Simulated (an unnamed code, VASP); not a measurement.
## CF (F-CC-F chair monolayer): VASP beside the unnamed code

Aim: how closely do two programs agree when they are given the same cell, functional and k mesh? Of the first pair: The structure shown is the start of the unnamed-code relaxation below; VASP solves that cell, so the two are compared at the walk's first step.

Method: plane waves, with VASP 6.6.1 beside it; LDA, in the unnamed code.

## (1) The structure

The cell holds 4 atoms: 2 F and 2 C. Its edges and angles: a = 2.508 Å, b = 2.508 Å, c = 30.133 Å, α = 90.0°, β = 90.0°, γ = 120.0°. Vacuum lies along c. The height across the vacuum is the one that the program set for its solve, not the one typed.

## (2) the unnamed code: relaxation, LDA

The unnamed code runs on its default PAW (the set named soft_2) files.

The two programs are compared at the cell with which this relaxation starts, whose forces are those of its first step.

Input file input.yaml:

```yaml
crystal:
  lattice:
    - [2.508, 0.0, 0.0]
    - [-1.254, 2.1719917127, 0.0]
    - [0.0, 0.0, 21.1666666667]
  atoms:
    - { symbol: F, position: [0.6666666667, 0.3333333333, 0.4251968504] }
    - { symbol: C, position: [0.6666666667, 0.3333333333, 0.4880314961] }
    - { symbol: C, position: [0.3333333333, 0.6666666667, 0.5119685039] }
    - { symbol: F, position: [0.3333333333, 0.6666666667, 0.5748031496] }
  periodic: [true, true, false]
kpoints:
  mp_grid: { grid: [18, 18, 1] }
hamiltonian:
  xc: lda
scf:
  occupations: { method: fermi_dirac, width: 0.05 }
  convergence: { dr2_threshold: 1.0e-09 }
relax:
  f_tol: 0.004
  max_steps: 90
  cell: {}
output:
  write_potential: true
  write_density: true
  volumetric_format: npy
```

The run is started by

```console
$ dft run input.yaml --threads 2 --pin off --max-ram 3072MiB --backend cpu --events-out ev --progress --plain --runs-dir out
```

Numbers of over 12 decimals in the logs are rounded to 6 here.

Log:

```text
Warning: crystal.periodic: the lattice vector that does not repeat stood 0.000° off the slab's normal, 21.167 Å along it as the deck builds it. The run solves the slab on a vector along the normal, 30.133 Å long, with every atom where it was (on the deck's vector they left 18.00 Å outside them, and the widest stretch free of ions among them is 1.33 Å). A fractional position that the run reports is one of the run's ce [...]
Warning: relax.cell: scf.convergence.dr2_threshold = 1e-9 eV is looser than the 2.30732254456e-10 eV advised for a relaxation that steers and ends on the stress (1e-10 eV for each atom of the cell: 4, times the square of relax.cell.stress_2d_tol = 0.05 N/m over 13.2 Å (the atoms' height at the walk's start and 5 Å past either face), 3.797e-2 GPa, over a crystal's default 0.05). What an SCF threshold leaves in a stress goes as its square root, and in the free energy as the threshold itself, and one threshold admits the most on a small cell: [figures from the program's tests cut] Set scf.convergence.dr2_threshold to 2.30732254456e-10 eV or tighter. [rest of the remark cut]
crystal.periodic: the lattice vector that does not repeat stood 0.000° off the slab's normal, 21.167 Å along it as the deck builds it. The run solves the slab on a vector along the normal, 30.133 Å long, with every atom where it was (on the deck's vector they left 18.00 Å outside them, and the widest stretch free of ions among them is 1.33 Å). A fractional position that the run reports is one of the run's cell, which [...]
Engine: dft, x86_64-unknown-linux-gnu
Pseudopotentials: kind: paw
Pseudopotential: F, paw, valence charge 7, recommended cutoff 420 eV (normal), F.paw
Pseudopotential: C, paw, valence charge 4, recommended cutoff 420 eV (normal), C.paw
Functional definition: SPW92
  exchange = slater_x
  correlation = pw_c
Crystal: 4 atoms, lattice volume = 164.147 Å³
Basis set: ecut = 420 eV, 3215 PW (Γ)
Bands: 15, of which v1, the nominal top of the filled ones, is band 11 counted from 1 (10 counted from 0)
Symmetry: 12 space group operations
Space group: P-3m1 (ITA 164), of the structure as read, at distance tolerance 5.5e-5 Å
k-points: 37 of 324
[...]
Crystal: 4 atoms, lattice volume = 170.188 Å³
iter 1 solved again at ethr=7.84e-9 eV; its pass at ethr=3.10e-3 eV (dr2=1.73e-6 eV) is discarded
SCF iter   1: F=—  HF=-2071.447179 eV  |F-HF|=—  |Δ(HF+E_count)|=         —  Δρ=3.59e-5  dr2=1.69e-6  ethr=7.84e-9  ⟨swp⟩=4.6  Hψ=4847  notcnv=0
preconditioner: auto → Resta (q_TF=auto, 1.940 Å⁻¹)  ε∞=1.5  [insulator: Δε(μ)=3.063 eV  Ē_g=18.746 eV  σ=0.050 eV  W_gap=1.00  n_scr=18 (ndim 8)  ℏωp=13.4 eV  f_vac=0.803  D(μ)=0.00/eV (n_scr^D=0)  ε∞_Penn≈1.5  vacuum switching on, ρ_ref=2.5e-2 e/Å³]
SCF iter   2: F=—  HF=-2071.447178 eV  |F-HF|=—  |Δ(HF+E_count)|=   5.06e-7  Δρ=1.53e-5  dr2=2.44e-7  ethr=7.66e-9  ⟨swp⟩=2.8  Hψ=1004  notcnv=0
SCF iter   3: F=—  HF=-2071.447178 eV  |F-HF|=—  |Δ(HF+E_count)|=   5.85e-8  Δρ=7.20e-6  dr2=4.93e-8  ethr=1.11e-9  ⟨swp⟩=3.7  Hψ=1254  notcnv=0
SCF iter   4: F=—  HF=-2071.447178 eV  |F-HF|=—  |Δ(HF+E_count)|=   1.09e-8  Δρ=1.25e-6  dr2=1.22e-9  ethr=2.24e-10  ⟨swp⟩=2.6  Hψ=1009  notcnv=0
SCF iter   5: F=-2071.447178 eV  HF=-2071.447178 eV  |F-HF|=5.50e-11  |Δ(HF+E_count)|=    0.00e0  Δρ=2.37e-7  dr2=3.31e-11  ethr=4.55e-12  ⟨swp⟩=10.7  Hψ=4097  notcnv=0
SCF 9 converged in 5 iterations: F = -2071.447178 eV  dr2 = 3.31e-11
relax step   9: F+E_penalty+E_count = -2071.44717809 eV  Δ(F+E_penalty+E_count) = +1.364e-4 eV  max|allowed force component| = 1.603e-5 eV/Å  Δτ_max = 0.0000 Å  P = +0.002 N/m  Ω = 170.188 Å³  energy of the carried Pulay correction = -1.408e-4 eV  fix = [c, alpha, beta]  reactions: c +0.000 N/m  (5 SCF iters, accepted)
iter 1 solved again at ethr=2.29e-7 eV; its pass at ethr=3.10e-3 eV (dr2=5.04e-5 eV) is discarded
SCF iter   1: F=—  HF=-2071.447320 eV  |F-HF|=—  |Δ(HF+E_count)|=         —  Δρ=3.69e-6  dr2=3.56e-9  ethr=2.29e-7  ⟨swp⟩=5.6  Hψ=7437  notcnv=0
eigensolver tolerance schedule: the retry pair's looser diagonalisation over-reported the residual by 14179.01 of it (diagonalisation noise at an unbounded share of the residual, at the tolerance the schedule requests for it); recorded, not acted on — ethr = c·dr2/N_el stays at c = 1.0e-1
preconditioner: auto → Resta (q_TF=auto, 1.940 Å⁻¹)  ε∞=1.5  [insulator: Δε(μ)=3.064 eV  Ē_g=18.746 eV  σ=0.050 eV  W_gap=1.00  n_scr=18 (ndim 8)  ℏωp=13.4 eV  f_vac=0.803  D(μ)=0.00/eV (n_scr^D=0)  ε∞_Penn≈1.5  vacuum switching on, ρ_ref=2.5e-2 e/Å³]
SCF iter   2: F=—  HF=-2071.447340 eV  |F-HF|=—  |Δ(HF+E_count)|=   2.04e-5  Δρ=1.56e-6  dr2=6.72e-10  ethr=4.55e-12  ⟨swp⟩=16.0  Hψ=6766  notcnv=0
SCF iter   3: F=-2071.447340 eV  HF=-2071.447340 eV  |F-HF|=4.55e-12  |Δ(HF+E_count)|=  1.47e-10  Δρ=5.13e-7  dr2=1.08e-10  ethr=3.05e-12  ⟨swp⟩=7.1  Hψ=3746  notcnv=0
SCF 10 converged in 3 iterations: F = -2071.447340 eV  dr2 = 1.08e-10
relax step  10: F+E_penalty+E_count = -2071.44734022 eV  Δ(F+E_penalty+E_count) = -1.621e-4 eV  max|allowed force component| = 6.905e-5 eV/Å  Δτ_max = 0.0000 Å  P = +0.005 N/m  Ω = 170.188 Å³  fix = [c, alpha, beta]  reactions: c +0.000 N/m  stress off target by 5.07e-3 N/m on what of the cell is left free  SCF on the basis re-selected at this cell (its energy is not comparable with the rows above)  (3 SCF iters)
basis re-selected at this cell: Δ(F+E_penalty+E_count) = -1.621e-4 eV, ΔP = +0.003 N/m vs the last step (what re-selecting the basis moved, of the pressure what is left beyond the Pulay correction that the steps carried, after the strain that the cell walked since its last selection, with what the two solves' SCF thresholds leave and, on support functions, any second-order correction that the steps lacked; it is no m [...]
WARN: The output density's exchange-correlation potential varies sharply where the density is thin. Do not read a vacuum level from v_tot or v_xc, or from such a field of the output density. On a cell that repeats whose density bears no net charge and no dipole along the vacuum's axis use v_es (v_loc + v_h of the components); under efield.dipole_correction with no amplitude use v_es + v_field, which holds any externa [...]
SCF converged after 3 iterations
Free energy (F): -2071.447340 eV
Harris-Foulkes:  -2071.447340 eV  (|F-HF|=4.55e-12)
Internal energy: -2071.447340 eV  (E = F + TS)
E sigma→0 (E₀):  -2071.447340 eV
Fermi energy:    -6.260980 eV
--- Per-component energies (eV) ---
  E_band       = -390.150205
  E_kinetic    = 592.065442
  E_local      = -47689.987225  (includes V_loc(G=0)·N_el)
  E_nonlocal   = 206.834167
  E_hartree    = 23484.331456
  E_xc         = -250.224412
  E_vxc        = -319.086191  (∫ρ·V_xc dr)
  E_paw        = -558.179101  (= ΣΔE_a)
  E_vpaw       = -148.643764  (= ΣTr[D̂ρ^β])
  E_aug_tail   = 0.004026  (compensation charges beyond the density's cutoff)
  E_ewald      = 22143.356139
  E_core_change = 0.352168  (= ΣΔE_core)
  E_smearing   = -0.000000  (= −TS)
  E_closure    = -0.000000  (closes the sum)
  Σ components = -2071.447340   (vs F -2071.447340, Δ=0.00e0)
--- Forces (eV/Å), atoms counted from 1 ---
  atom   1  F      0.00000000    -0.00000000     0.00003213
  atom   2  C     -0.00000000     0.00000000    -0.00006905
  atom   3  C     -0.00000000    -0.00000000     0.00006905
  atom   4  F      0.00000000     0.00000000    -0.00003213
  max |Σ_I F_I| component: 7.40e-17 eV/Å
--- 2D stress c σ (N/m, compression-positive) ---
        0.005069       0.000000      -0.000000
       -0.000000       0.005069      -0.000000
       -0.000000      -0.000000       0.000000
  P = ½ c Tr σ = 0.0051 N/m
--- Band table (eV; the first three rows and the last of 37) ---
  k-point 0: bands = [... 7 lower, -11.0994, -11.0994, -7.8192, -7.8192, -4.7556, -0.3195, -0.3195, -0.2668]
  k-point 1: bands = [... 7 lower, -11.1610, -11.1121, -8.0437, -7.9016, -4.5675, -0.3130, -0.1496, -0.1002]
  k-point 2: bands = [... 7 lower, -11.3381, -11.1515, -8.6019, -8.1137, -4.1314, -0.2470 (-0.2470°), 0.1242, 0.2835]
  k-point 36: bands = [... 7 lower, -13.3005, -11.7421, -11.7421, -11.0899, 1.3397, 1.3397, 2.9571, 5.2121]
  ° read free of the cell's end (the report's vacuum.weakly_bound_levels)
--- Relaxed structure (7 steps of the walk, 7 accepted, 3 SCFs on fresh bases) ---
  F+E_penalty+E_count = -2071.44734022 eV   max|allowed force component| = 6.905e-5 eV/Å   (the final SCF, on the basis selected at the relaxed cell)
  cell:  # Å, volume = 170.1878 Å³
    - [2.553732, 0.0, 0]
    - [-1.276866, 2.211597, 0]
    - [0, 0, 30.133333]
  atoms:
    - { symbol: F, position: [0.666667, 0.333333, 0.298157] }
    - { symbol: C, position: [0.666667, 0.333333, 0.343040] }
    - { symbol: C, position: [0.333333, 0.666667, 0.359394] }
    - { symbol: F, position: [0.333333, 0.666667, 0.404276] }
```

Elapsed: 23 s, on 2 threads of AMD EPYC 9R45 (Zen 5), shared host.

## (3) VASP: single point, LDA, start cell, pair 1

The same cell, functional (in two slightly different forms), mesh and smearing now go to VASP, with its own data sets.

Lines of VASP's logs that name or quote its potential files are left out.

Input file INCAR:

```
SYSTEM = CF
PREC = Accurate
ENCUT = 520
EDIFF = 1E-06
NELM = 120
ISMEAR = -1
SIGMA = 0.05
LREAL = .FALSE.
ALGO = Normal
GGA = CA
NBANDS = 17
LORBIT = 11
LWAVE = .FALSE.
LCHARG = .FALSE.
ISIF = 2
LDIPOL = .TRUE.
IDIPOL = 3
DIPOL = 0.5 0.5 0.351
LVHAR = .TRUE.
LASPH = .TRUE.
GGA_COMPAT = .FALSE.
EFERMI = MIDGAP
NELMDL = -8
```

Input file POSCAR:

```
CF
1.0
    2.5080000000      0.0000000000      0.0000000000
   -1.2540000000      2.1719920000      0.0000000000
    0.0000000000      0.0000000000     30.1333330000
F C
2 2
Direct
    0.6666665899      0.3333331799      0.2986725697
    0.3333331799      0.6666663597      0.4037610775
    0.6666665899      0.3333331799      0.3428097383
    0.3333331799      0.6666663597      0.3596239088
```

Input file KPOINTS:

```
Automatic mesh
0
Gamma
18 18 1
0 0 0
```

PAW data sets: F and C (LDA family, release 64).

The run is started by

```console
$ mpirun -np 1 vasp_std
```

Log:

```text
[banner, memory and clock lines left out]
running    1 mpi-ranks, on    1 nodes
 distrk:  each k-point on    1 cores,    1 groups
 distr:  one band on    1 cores,    1 groups

 POSCAR found type information on POSCAR F C
 POSCAR found :  2 types and       4 ions
 LDA part: xc-table for (Slater(with rela. corr.)+CA(PZ))
 , standard interpolation
 POSCAR, INCAR and KPOINTS ok, starting setup
 FFT: planning ... GRIDC
 FFT: planning ... GRID_SOFT
 FFT: planning ... GRID
 WAVECAR not read
 entering main loop
       N       E                     dE             d eps       ncg     rms          rms(c)
DAV:   1     0.176781963092E+03    0.17678E+03   -0.10260E+04  1458   0.101E+03
DAV:   2    -0.139481707413E+02   -0.19073E+03   -0.17566E+03  1784   0.240E+02
DAV:   3    -0.292880583407E+02   -0.15340E+02   -0.15311E+02  1677   0.855E+01
DAV:   4    -0.294626743015E+02   -0.17462E+00   -0.17427E+00  1758   0.102E+01
DAV:   5    -0.294661581135E+02   -0.34838E-02   -0.34803E-02  1715   0.122E+00
DAV:   6    -0.294662304848E+02   -0.72371E-04   -0.72247E-04  1762   0.182E-01
DAV:   7    -0.294662327245E+02   -0.22396E-05   -0.22390E-05  1821   0.275E-02
DAV:   8    -0.294662327935E+02   -0.69054E-07   -0.69042E-07  1604   0.454E-03    0.835E+00
DAV:   9    -0.284967800450E+02    0.96945E+00   -0.14841E+00  1716   0.104E+01    0.448E+00
DAV:  10    -0.282420602004E+02    0.25472E+00   -0.38121E-01  1800   0.541E+00    0.137E+00
DAV:  11    -0.282354614101E+02    0.65988E-02   -0.67096E-02  1716   0.219E+00    0.396E-01
DAV:  12    -0.282341328182E+02    0.13286E-02   -0.58239E-03  1743   0.871E-01    0.117E-01
DAV:  13    -0.282340649894E+02    0.67829E-04   -0.16330E-03  1628   0.349E-01    0.198E-02
DAV:  14    -0.282341130899E+02   -0.48101E-04   -0.77711E-05  1686   0.798E-02    0.850E-03
DAV:  15    -0.282341327565E+02   -0.19667E-04   -0.28800E-06  1814   0.179E-02    0.405E-03
DAV:  16    -0.282341594172E+02   -0.26661E-04   -0.12090E-06  1382   0.839E-03    0.170E-03
DAV:  17    -0.282341918368E+02   -0.32420E-04   -0.13771E-06  1494   0.671E-03    0.218E-03
DAV:  18    -0.282342053499E+02   -0.13513E-04   -0.69098E-07  1479   0.533E-03    0.128E-03
DAV:  19    -0.282342076324E+02   -0.22824E-05   -0.10993E-07  1554   0.324E-03    0.635E-04
DAV:  20    -0.282342096427E+02   -0.20104E-05   -0.24855E-08  1434   0.130E-03    0.142E-04
DAV:  21    -0.282342109656E+02   -0.13229E-05   -0.21094E-08  1450   0.961E-04    0.185E-04
DAV:  22    -0.282342120422E+02   -0.10766E-05   -0.27310E-08  1405   0.772E-04    0.730E-05
DAV:  23    -0.282342121793E+02   -0.13708E-06   -0.18337E-09  1478   0.273E-04
   1 F= -.28234212E+02 E0= -.28234212E+02  d E =-.265292E-14
```

(Continued in part 2 of 2.)

[Lines on the potential files, build, host, timing and source positions are cut from VASP's logs without a mark.]

[Logs are printed without paths, hosts, clocks, repeated set-up lines and the standing remarks that a program may print on its own settings, such as how far it seeks lower states.]

[Hosts, paths, dates, database ids (printed as entryN), source tags and the programs' standing remarks are cut or masked in the printed files.]

[VASP runs that did not converge can be left out without a line of their own.]
